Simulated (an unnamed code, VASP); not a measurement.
## Cross-check of GaAs between VASP and the unnamed code

One calculation is typed for both programs; each brings its own data sets. How far apart do they land? The cell is generated by rule, not measured, and may not be a known phase. Of the first pair: The structure shown is the start of the unnamed-code relaxation below; VASP solves that cell, so the two are compared at the walk's first step.

Method: plane waves, with VASP 6.6.1 beside it; r2SCAN, in the unnamed code.

## (1) The starting structure

It takes space group R3m (No. 160, trigonal). Conventional cell: a = 3.981 Å, b = 3.981 Å, c = 10.105 Å, α = 90.00°, β = 90.00°, γ = 120.00°. Nearest to Ga lie 4 As at 2.45 to 2.53 Å. Nearest to As lie 4 Ga at 2.45 to 2.53 Å. Farther neighbours are not listed.

## (2) the unnamed code: relaxation, r2SCAN

The unnamed code runs on its default PAW (the set named soft_2) files.

The two programs are compared at the cell with which this relaxation starts, whose forces are those of its first step.

The input, input.yaml:

```yaml
crystal:
  lattice:
    - [3.981, 0.0, 0.0]
    - [-1.9905, 3.4476471325, 0.0]
    - [0.0, 0.0, 10.1048035778]
  atoms:
    - { symbol: Ga, position: [0.0, 0.0, 0.0] }
    - { symbol: As, position: [0.0, 0.0, 0.25] }
    - { symbol: Ga, position: [0.3333333333, 0.6666666667, 0.3333333333] }
    - { symbol: As, position: [0.3333333333, 0.6666666667, 0.5833333333] }
    - { symbol: Ga, position: [0.6666666667, 0.3333333333, 0.6666666667] }
    - { symbol: As, position: [0.6666666667, 0.3333333333, 0.9166666667] }
kpoints:
  mp_grid: { grid: [8, 8, 4] }
scf:
  occupations: { method: fixed }
  max_iter: 120
hamiltonian:
  xc: r2scan
output: {}
relax:
  f_tol: 0.01
  max_steps: 40
  cell: { fix: [a, b, angles] }
```

Command:

```sh
$ dft run input.yaml --threads 4 --pin off --max-ram 10240MiB --backend cpu --events-out ev --progress --plain --runs-dir out
```

Numbers of over 12 decimals in the logs are rounded to 6 here.

The program printed:

```text
Engine: dft, x86_64-unknown-linux-gnu
Pseudopotentials: kind: paw
Pseudopotential: Ga, paw, valence charge 13, recommended cutoff 500 eV (meta_gga), Ga.paw
Pseudopotential: As, paw, valence charge 15, recommended cutoff 500 eV (meta_gga), As.paw
Functional definition: r2SCAN
  parameter k0 = 0.174
  parameter k1 = 0.065
  parameter a1 = 4.9479
  exchange = r2scan_x(k0 = k0, k1 = k1, a1 = a1)
  correlation = r2scan_c
Crystal: 6 atoms, lattice volume = 138.689 Å³
Basis set: ecut = 500 eV, 3559 PW (Γ), exchange–correlation on 120×120×300 points (64 copies of the dense FFT grid, shifted against one another)
Bands: 51, of which v1, the nominal top of the filled ones, is band 42 counted from 1 (41 counted from 0)
Symmetry: 18 space group operations
Space group: R3m (ITA 160), of the structure as read, at distance tolerance 5.2e-5 Å
k-points: 35 of 256 (time reversal used)
Non-local potential: Ga, projectors of the file, l = 0: 2, l = 1: 2, l = 2: 3, l = 3: 1
Non-local potential: As, projectors of the file, l = 0: 2, l = 1: 2, l = 2: 3, l = 3: 1
PAW form: soft (Blöchl's): semilocal exchange-correlation on the pseudo side does not see the compensation charge
PAW frozen core: Ga, regenerated for the run's functional (the file was generated under x = pbe(κ = 0.804, μ = 0.219515), c = pbe(β = 0.066725))
PAW frozen core: As, regenerated for the run's functional (the file was generated under x = pbe(κ = 0.804, μ = 0.219515), c = pbe(β = 0.066725))
PAW one-centre angular grid: Ga, 590 points (default); XC on 160 Gauss nodes
PAW one-centre angular grid: As, 590 points (default); XC on 160 Gauss nodes
Initial density: superposition of atomic densities (neutral atoms: chi_scale 0, normalization atom), corrected by the library's trained network
Initial wavefunctions: pseudopotential atomic-orbital guess
Functional: x = r2scan, c = r2scan; τ floored in thin density (d = 2e-4 eV/Å³)
SCF iter   1: F=—  HF=-25967.184030 eV  |F-HF|=—  |Δ(HF+E_count)|=         —  Δρ=7.98e-3  dr2=3.31e-2  dr2_τ=1.22e-2  ethr=1.77e-3  ⟨swp⟩=4.9  Hψ=5479  notcnv=0  defer=224
preconditioner: auto → Resta (q_TF=auto, 2.510 Å⁻¹)  ε∞=3.3  [insulator: Δε(μ)=0.706 eV  Ē_g=15.386 eV  n_scr=38 (ndim 8)  ℏωp=23.2 eV  f_vac=0.094  ε∞_Penn≈3.3]
SCF iter   2: F=—  HF=-25967.207897 eV  |F-HF|=—  |Δ(HF+E_count)|=   2.39e-2  Δρ=1.97e-3  dr2=3.63e-3  dr2_τ=1.14e-4  ethr=3.94e-5  ⟨swp⟩=3.0  Hψ=3673  notcnv=0  defer=239
SCF iter   3: F=—  HF=-25967.207415 eV  |F-HF|=—  |Δ(HF+E_count)|=   4.81e-4  Δρ=1.75e-3  dr2=1.97e-3  dr2_τ=1.02e-5  ethr=4.32e-6  ⟨swp⟩=2.0  Hψ=2690  notcnv=0  defer=204
automatic band count: iteration 3 solves 50 bands in place of 51: the levels show a gap, and the empty bands left out lie too high to hold charge; the band table lists the bands solved (type scf.n_extra_bands for more)
SCF iter   4: F=—  HF=-25967.207763 eV  |F-HF|=—  |Δ(HF+E_count)|=   3.48e-4  Δρ=2.77e-4  dr2=9.77e-5  dr2_τ=1.87e-6  ethr=2.34e-6  ⟨swp⟩=3.0  Hψ=3215  notcnv=0  defer=204
SCF iter   5: F=—  HF=-25967.207734 eV  |F-HF|=—  |Δ(HF+E_count)|=   2.97e-5  Δρ=9.85e-5  dr2=1.34e-5  dr2_τ=2.66e-7  ethr=1.16e-7  ⟨swp⟩=2.0  Hψ=3139  notcnv=0  defer=110
SCF iter   6: F=—  HF=-25967.207742 eV  |F-HF|=—  |Δ(HF+E_count)|=   8.84e-6  Δρ=3.49e-5  dr2=3.09e-6  dr2_τ=3.16e-8  ethr=1.59e-8  ⟨swp⟩=2.0  Hψ=2614  notcnv=0  defer=106
SCF iter   7: F=—  HF=-25967.207743 eV  |F-HF|=—  |Δ(HF+E_count)|=   8.96e-7  Δρ=9.70e-6  dr2=2.30e-7  dr2_τ=1.34e-9  ethr=3.67e-9  ⟨swp⟩=2.0  Hψ=2089  notcnv=0  defer=111
SCF iter   8: F=-25967.207743 eV  HF=-25967.207743 eV  |F-HF|=5.93e-10  |Δ(HF+E_count)|=   1.51e-8  Δρ=1.15e-6  dr2=3.11e-9  dr2_τ=2.24e-11  ethr=1.19e-10  ⟨swp⟩=4.0  Hψ=6265  notcnv=0
SCF 1 converged in 8 iterations: F = -25967.207743 eV  dr2 = 3.11e-9
  greatest PAW one-centre occupation: 0.999 electrons in one spin orbital (limit 2), on the As atom at site 5 (counted from 0), in its partial waves of l = 2
relax step   1: F+E_penalty+E_count = -25967.20774336 eV  Δ(F+E_penalty+E_count) = +0.000e0 eV  max|allowed force component| = 2.179e-1 eV/Å  Δτ_max = 0.0000 Å  P = -0.973 GPa  Ω = 138.689 Å³  fix = [a, b, alpha, beta, gamma]  reactions: a +0.714, b +0.714 GPa  (8 SCF iters, dr2 threshold 1.00e-7 eV, accepted)
[...]
relax step   2: F+E_penalty+E_count = -25967.26106024 eV  Δ(F+E_penalty+E_count) = -5.332e-2 eV  max|allowed force component| = 1.010e-1 eV/Å  Δτ_max = 0.0027 Å  P = +0.987 GPa  Ω = 134.711 Å³  energy of the carried Pulay correction = +9.660e-4 eV  fix = [a, b, alpha, beta, gamma]  reactions: a +1.419, b +1.419 GPa  (6 SCF iters, dr2 threshold 6.00e-7 eV, accepted)
[...]
relax step   3: F+E_penalty+E_count = -25967.26308719 eV  Δ(F+E_penalty+E_count) = -2.027e-3 eV  max|allowed force component| = 7.154e-3 eV/Å  Δτ_max = 0.0062 Å  P = +0.794 GPa  Ω = 135.035 Å³  energy of the carried Pulay correction = +8.862e-4 eV  fix = [a, b, alpha, beta, gamma]  reactions: a +1.178, b +1.178 GPa  (5 SCF iters, dr2 threshold 6.00e-7 eV, accepted)
[...]
relax step   4: F+E_penalty+E_count = -25967.26231178 eV  Δ(F+E_penalty+E_count) = +7.754e-4 eV  max|allowed force component| = 7.193e-3 eV/Å  Δτ_max = 0.0000 Å  P = +0.789 GPa  Ω = 135.035 Å³  fix = [a, b, alpha, beta, gamma]  reactions: a +1.176, b +1.176 GPa  stress off target by 1.45e-2 GPa on what of the cell is left free  SCF on the basis re-selected at this cell (its energy is not comparable with the rows above)  (7 SCF iters)
basis re-selected at this cell: Δ(F+E_penalty+E_count) = +7.754e-4 eV, ΔP = -0.005 GPa vs the last step (what re-selecting the basis moved, of the pressure what is left beyond the Pulay correction that the steps carried, after the strain that the cell walked since its last selection, with what the two solves' SCF thresholds leave and, on support functions, any second-order correction that the steps lacked; it is no measure of the basis error at this ecutwfc). The dense FFT grid was sized anew with the basis: this SCF ran on 30×30×72 points, the steps before it on 30×30×75, so part of this shift can come from that change (see relax.cell in the input reference). [rest of the remark cut]
SCF converged after 7 iterations
Free energy (F): -25967.262312 eV
Harris-Foulkes:  -25967.262312 eV  (|F-HF|=0.00e0)
Internal energy: -25967.262312 eV  (E = F + TS)
E sigma→0 (E₀):  -25967.262312 eV
Fermi energy:    8.010444 eV
--- Per-component energies (eV) ---
  E_band       = -989.681378
  E_kinetic    = 656.169243
  E_local      = -11741.366136  (includes V_loc(G=0)·N_el)
  E_nonlocal   = -728.765243
  E_hartree    = 5925.229565
  E_xc         = -410.136232
  E_vxc        = -432.176810  (∫ρ·V_xc dr)
  E_paw        = -11555.842983  (= ΣΔE_a)
  E_vpaw       = -616.559008  (= ΣTr[D̂ρ^β])
  E_aug_tail   = -0.000121  (compensation charges beyond the density's cutoff)
  E_vtau       = 22.557430  (kinetic-family band-sum trace: ∫τ·v_τ [+ j·A + Jᵃ·Aᵃ] dr)
  E_ewald      = -8106.218973
  E_core_change = -6.331433  (= ΣΔE_core)
  E_smearing   = -0.000000  (= −TS)
  E_closure    = 0.000000  (closes the sum)
  Σ components = -25967.262312   (vs F -25967.262312, Δ=0.00e0)
--- Forces (eV/Å), atoms counted from 1 ---
  atom   1  Ga    -0.00000000     0.00000000     0.00719293
  atom   2  As    -0.00000000    -0.00000000    -0.00719255
  atom   3  Ga     0.00000000     0.00000000     0.00719293
  atom   4  As     0.00000000    -0.00000000    -0.00719255
  atom   5  Ga    -0.00000000     0.00000000     0.00719293
  atom   6  As     0.00000000    -0.00000000    -0.00719255
  max |Σ_I F_I| component: 1.15e-6 eV/Å
--- Stress (GPa, compression-positive) ---
        1.175808      -0.000000       0.000000
       -0.000000       1.175808      -0.000000
        0.000000      -0.000000       0.014511
  P = ⅓ Tr σ = 0.7887 GPa (7.887 kbar)
--- Relaxed structure (3 steps of the walk, 3 accepted, 1 SCFs on fresh bases) ---
  F+E_penalty+E_count = -25967.26231178 eV   max|allowed force component| = 7.193e-3 eV/Å   (the final SCF, on the basis selected at the relaxed cell)
  cell:  # Å, volume = 135.0352 Å³
    - [3.981000, 0, 0]
    - [-1.990500, 3.447647, 0]
    - [0, 0, 9.838573]
  atoms:
    - { symbol: Ga, position: [1.1384565957737428e-19, 0, 0.000349866] }
    - { symbol: As, position: [-1.138456595773743e-19, 0, 0.249650] }
    - { symbol: Ga, position: [0.333333, 0.666667, 0.333683] }
    - { symbol: As, position: [0.333333, 0.666667, 0.582983] }
    - { symbol: Ga, position: [0.666667, 0.333333, 0.667017] }
    - { symbol: As, position: [0.666667, 0.333333, 0.916317] }
```

Elapsed: 19 s, on 4 threads of Intel Xeon Platinum 8488C (Sapphire Rapids), shared host; peak memory 0.86 GiB.

## (3) VASP: single point, r2SCAN, start cell, pair 1

The same cell, functional and mesh now go to VASP, with its own data sets.

Lines of VASP's logs that name or quote its potential files are left out.

The input, INCAR:

```
SYSTEM = GaAs
PREC = Accurate
ENCUT = 440
EDIFF = 1E-06
NELM = 120
ISMEAR = 0
SIGMA = 0.01
LREAL = .FALSE.
ALGO = Normal
METAGGA = R2SCAN
LASPH = .TRUE.
NBANDS = 33
LORBIT = 11
LWAVE = .FALSE.
LCHARG = .FALSE.
ISIF = 2
GGA_COMPAT = .FALSE.
EFERMI = MIDGAP
LMIXTAU = .TRUE.
KPAR = 2
```

The input, POSCAR:

```
GaAs
1.0
    3.9810000000      0.0000000000      0.0000000000
   -1.9905000000      3.4476470000      0.0000000000
    0.0000000000      0.0000000000     10.1048040000
Ga As
3 3
Direct
    1.0000000000      1.0000000000      0.0000000000
    0.3333333333      0.6666666667      0.3333333333
    0.6666666667      0.3333333333      0.6666666667
    1.0000000000      1.0000000000      0.2500000000
    0.3333333333      0.6666666667      0.5833333333
    0.6666666667      0.3333333333      0.9166666667
```

The input, KPOINTS:

```
Automatic mesh
0
Gamma
8 8 4
0 0 0
```

The projector-augmented-wave data sets are Ga_d and As (PBE family, release 64).

Command:

```sh
$ mpirun -np 2 vasp_std
```

The program printed:

```text
[banner, memory and clock lines left out]
running    2 mpi-ranks, on    1 nodes
 distrk:  each k-point on    1 cores,    2 groups
 distr:  one band on    1 cores,    1 groups

 POSCAR found type information on POSCAR GaAs
 POSCAR found :  2 types and       6 ions
|                                                                             |
|               ----> ADVICE to this user running VASP <----                  |
|                                                                             |
|     You enforced a specific xc type in the INCAR file but a different       |
|     [... a line on the potential file left out ...]
|     I HOPE YOU KNOW WHAT YOU ARE DOING!                                     |
|                                                                             |

 LDA part: xc-table for (None), standard interpolation
 POSCAR, INCAR and KPOINTS ok, starting setup
 FFT: planning ... GRIDC
 FFT: planning ... GRID_SOFT
 FFT: planning ... GRID
 WAVECAR not read
 entering main loop
       N       E                     dE             d eps       ncg     rms          rms(c)
DAV:   1     0.337826288843E+03    0.33783E+03   -0.24293E+04  2376   0.214E+03
DAV:   2    -0.315393498375E+02   -0.36937E+03   -0.36081E+03  2487   0.497E+02
DAV:   3    -0.850148108857E+02   -0.53475E+02   -0.52464E+02  2753   0.149E+02
DAV:   4    -0.873197911993E+02   -0.23050E+01   -0.22969E+01  2817   0.326E+01
DAV:   5    -0.873716943580E+02   -0.51903E-01   -0.51859E-01  2809   0.470E+00    0.541E+00
DAV:   6    -0.850365630809E+02    0.23351E+01   -0.15869E+00  3249   0.171E+01    0.311E+00
DAV:   7    -0.800776343888E+02    0.49589E+01   -0.93031E-01  2375   0.539E+00    0.144E+00
DAV:   8    -0.814343104854E+02   -0.13567E+01   -0.10903E+00  2483   0.513E+00    0.652E-01
DAV:   9    -0.810781409832E+02    0.35617E+00   -0.10534E-01  2539   0.284E+00    0.414E-01
DAV:  10    -0.810866426867E+02   -0.85017E-02   -0.53377E-02  2474   0.160E+00    0.287E-01
DAV:  11    -0.810737637807E+02    0.12879E-01   -0.14574E-01  2347   0.257E+00    0.913E-02
DAV:  12    -0.810948999662E+02   -0.21136E-01   -0.12479E-02  2711   0.892E-01    0.124E-01
DAV:  13    -0.810048603972E+02    0.90040E-01   -0.34987E-02  2452   0.104E+00    0.202E-01
DAV:  14    -0.810954195311E+02   -0.90559E-01   -0.83716E-02  2348   0.183E+00    0.850E-02
[...]
DAV:  18    -0.811007580305E+02   -0.20258E-04   -0.92688E-05  2666   0.593E-02    0.372E-02
DAV:  19    -0.811007779284E+02   -0.19898E-04   -0.14198E-05  2564   0.256E-02    0.286E-02
DAV:  20    -0.811008080658E+02   -0.30137E-04   -0.58786E-05  2461   0.467E-02    0.659E-03
DAV:  21    -0.811008493283E+02   -0.41263E-04   -0.21329E-05  2639   0.267E-02    0.536E-03
DAV:  22    -0.811008480306E+02    0.12978E-05   -0.22100E-06  2130   0.100E-02    0.964E-04
DAV:  23    -0.811008518690E+02   -0.38384E-05   -0.36492E-07  1370   0.529E-03    0.207E-03
DAV:  24    -0.811008506765E+02    0.11924E-05   -0.11317E-07  1262   0.227E-03    0.590E-04
DAV:  25    -0.811008509879E+02   -0.31137E-06   -0.56465E-08  1279   0.166E-03
   1 F= -.81100851E+02 E0= -.81100851E+02  d E =0.000000E+00
```

(Part 1 of 2 ends here.)

[Lines on the potential files, build, host, timing and source positions are cut from VASP's logs without a mark.]

[Logs are printed without paths, hosts, clocks, repeated set-up lines and the standing remarks that a program may print on its own settings, such as how far it seeks lower states.]

[Hosts, paths, dates, database ids (printed as entryN), source tags and the programs' standing remarks are cut or masked in the printed files.]

[VASP runs that did not converge can be left out without a line of their own.]
